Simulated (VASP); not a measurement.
Output of a VASP run:

**OUTCAR**
```
 ion  position               nearest neighbor table
   1  0.000  0.000  0.000-   2 2.94   2 2.94   2 2.94   2 2.94
   2  0.250  0.250  0.250-   1 2.94   1 2.94   1 2.94   1 2.94
  LATTYP: Found a face centered cubic cell.
 ALAT       =     6.7957477366
 Subroutine PRICEL returns:
 Original cell was already a primitive cell.
 Subroutine GETGRP returns: Found 48 space group operations
The static configuration has the point symmetry T_d .
 The point group associated with its full space group is O_h .
The dynamic configuration has the point symmetry T_d .
 Subroutine INISYM returns: Found 48 space group operations
 Subroutine IBZKPT returns following result:
 Found     35 irreducible k-points:

 Following reciprocal coordinates:
            Coordinates               Weight
  0.000000  0.000000  0.000000      1.000000
  0.111111  0.000000  0.000000      8.000000
  0.222222  0.000000  0.000000      8.000000
  0.333333  0.000000  0.000000      8.000000
  0.444444  0.000000  0.000000      8.000000
  0.111111  0.111111  0.000000      6.000000
  0.222222  0.111111  0.000000     24.000000
  0.333333  0.111111  0.000000     24.000000
  0.444444  0.111111  0.000000     24.000000
 -0.444444  0.111111  0.000000     24.000000
 -0.333333  0.111111  0.000000     24.000000
 -0.222222  0.111111  0.000000     24.000000
 -0.111111  0.111111  0.000000     12.000000
  0.222222  0.222222  0.000000      6.000000
  0.333333  0.222222  0.000000     24.000000
  0.444444  0.222222  0.000000     24.000000
 -0.444444  0.222222  0.000000     24.000000
 -0.333333  0.222222  0.000000     24.000000
 -0.222222  0.222222  0.000000     12.000000
  0.333333  0.333333  0.000000      6.000000
  0.444444  0.333333  0.000000     24.000000
 -0.444444  0.333333  0.000000     24.000000
 -0.333333  0.333333  0.000000     12.000000
  0.444444  0.444444  0.000000      6.000000
 -0.444444  0.444444  0.000000     12.000000
  0.333333  0.222222  0.111111     24.000000
  0.444444  0.222222  0.111111     48.000000
 -0.444444  0.222222  0.111111     48.000000
  0.444444  0.333333  0.111111     24.000000
 -0.444444  0.333333  0.111111     48.000000
 -0.333333  0.333333  0.111111     48.000000
 -0.222222  0.333333  0.111111     24.000000
 -0.444444  0.444444  0.111111     24.000000
 -0.333333  0.444444  0.111111     24.000000
 -0.333333  0.444444  0.222222     24.000000
   k-points           NKPTS =     35   k-points in BZ     NKDIM =     35   number of bands    NBANDS=     18
   number of dos      NEDOS =    301   number of ions     NIONS =      2
   total plane-waves  NPLWV =  46656
   dimension x,y,z NGX =    36 NGY =   36 NGZ =   36
   dimension x,y,z NGXF=    72 NGYF=   72 NGZF=   72
   ions per type =               2
   PREC   = accura    normal or accurate (medium, high low for compatibility)
   ISTART =      0    job   : 0-new  1-cont  2-samecut
   ICHARG =      2    charge: 1-file 2-atom 10-const
   ISPIN  =      1    spin polarized calculation?
   LNONCOLLINEAR =      F non collinear calculations
   LSORBIT =      F    spin-orbit coupling
   INIWAV =      1    electr: 0-lowe 1-rand  2-diag
   ENCUT  =  520.0 eV  38.22 Ry    6.18 a.u.   8.93  8.93  8.93*2*pi/ulx,y,z
   NELM   =    100;   NELMIN=  2; NELMDL= -5     # of ELM steps
   EDIFF  = 0.1E-06   stopping-criterion for ELM
   LREAL  =      F    real-space projection
   NLSPLINE    = F    spline interpolate recip. space projectors
   LMAXMIX     =    4 max onsite mixed and CHGCAR
   VOSKOWN=      0    Vosko Wilk Nusair interpolation
   EDIFFG = 0.1E-05   stopping-criterion for IOM
   NSW    =      0    number of steps for IOM
   NBLOCK =      1;   KBLOCK =      1    inner block; outer block
   IBRION =     -1    ionic relax: 0-MD 1-quasi-New 2-CG
   NFREE  =      0    steps in history (QN), initial steepest desc. (CG)
   ISIF   =      2    stress and relaxation
   ISYM   =      2    0-nonsym 1-usesym 2-fastsym
   TEIN   =    0.0    initial temperature
...
```

OSZICAR:
```
       N       E                     dE             d eps       ncg     rms          rms(c)
DAV:   1     0.204145732506E+03    0.20415E+03   -0.14818E+04  1260   0.210E+03
DAV:   2     0.127260848003E+02   -0.19142E+03   -0.18912E+03  1268   0.429E+02
DAV:   3    -0.637287689041E+01   -0.19099E+02   -0.18937E+02  1418   0.145E+02
DAV:   4    -0.699428827909E+01   -0.62141E+00   -0.62035E+00  1396   0.286E+01
DAV:   5    -0.702042606187E+01   -0.26138E-01   -0.26137E-01  1712   0.552E+00    0.269E+00
DAV:   6    -0.701936295860E+01    0.10631E-02   -0.22335E-02  1514   0.206E+00    0.161E+00
DAV:   7    -0.702381172954E+01   -0.44488E-02   -0.37732E-02  1314   0.231E+00    0.165E-01
DAV:   8    -0.702699115466E+01   -0.31794E-02   -0.64174E-03  1370   0.916E-01    0.580E-02
DAV:   9    -0.702799872897E+01   -0.10076E-02   -0.16977E-03  1326   0.228E-01    0.167E-02
DAV:  10    -0.702813127120E+01   -0.13254E-03   -0.27857E-04  1386   0.989E-02    0.899E-03
DAV:  11    -0.702815447491E+01   -0.23204E-04   -0.71419E-05  1288   0.529E-02    0.191E-03
DAV:  12    -0.702815409138E+01    0.38353E-06   -0.14771E-06  1376   0.137E-02    0.633E-04
DAV:  13    -0.702815407070E+01    0.20682E-07   -0.15138E-07  1056   0.305E-03
   1 F= -.70281541E+01 E0= -.70279518E+01  d E =-.606931E-03
```

File OUTCAR:
```
------------------------ aborting loop because EDIFF is reached ----------------------------------------
  FORCE on cell =-STRESS in cart. coord.  units (eV):
  Direction    XX          YY          ZZ          XY          YZ          ZX
  --------------------------------------------------------------------------------------
  Total       -0.4185392     -0.4185392     -0.4185392      0.0000000      0.0000000     -0.0000000
  in kB       -8.5466310     -8.5466310     -8.5466310      0.0000000      0.0000000     -0.0000000
  external PRESSURE =      -8.5466310 kB  Pullay stress =       0.0000000 kB
  volume of cell :       78.46
      direct lattice vectors                 reciprocal lattice vectors
     0.000000000  3.397873868  3.397873868    -0.147150842  0.147150842  0.147150842
     3.397873868  0.000000000  3.397873868     0.147150842 -0.147150842  0.147150842
     3.397873868  3.397873868  0.000000000     0.147150842  0.147150842 -0.147150842
 POSITION                                       TOTAL-FORCE (eV/Angst)
 -----------------------------------------------------------------------------------
      0.00000      0.00000      0.00000        -0.000000     -0.000000     -0.000000
      1.69894      1.69894      1.69894         0.000000      0.000000      0.000000
 -----------------------------------------------------------------------------------
    total drift:                                0.000000      0.000000      0.000000
  FREE ENERGIE OF THE ION-ELECTRON SYSTEM (eV)
  ---------------------------------------------------
  free  energy   TOTEN  =        -7.0281540707 eV

  energy  without entropy=       -7.0275471393  energy(sigma->0) =       -7.02795176
```
(Selected blocks of OUTCAR.)

POSCAR:
```
Sn
1
    0.0000000000     3.3978738683     3.3978738683
    3.3978738683     0.0000000000     3.3978738683
    3.3978738683     3.3978738683     0.0000000000
Sn
2
Direct
  0.0000000000   0.0000000000   0.0000000000
  0.2500000000   0.2500000000   0.2500000000
```

### Question
Write an INCAR and KPOINTS that could have produced this output.

### Answer
Several could match; the one computed here: the input of the run itself, RPBE GGA, plane waves, VASP's PBE PAW potentials (set 64).

**INCAR**
```
SYSTEM = Sn
PREC = Accurate
ENCUT = 520
EDIFF = 1E-7
NELM = 100
ALGO = Normal
LREAL = .FALSE.
LASPH = .TRUE.
ISMEAR = 1
SIGMA = 0.1
GGA = RP
LMAXMIX = 4
LWAVE = .FALSE.
LCHARG = .FALSE.
ISIF = 2
```

### KPOINTS
```
Automatic mesh
0
Gamma
9 9 9
```

POTCAR, in this order: Sn_d (PBE.64 set). Program: vasp_std.

The compound is Sn in the diamond structure, grey tin, stable below 13 °C. This cell is one point of a volume scan, at 1.03 of the reference volume.
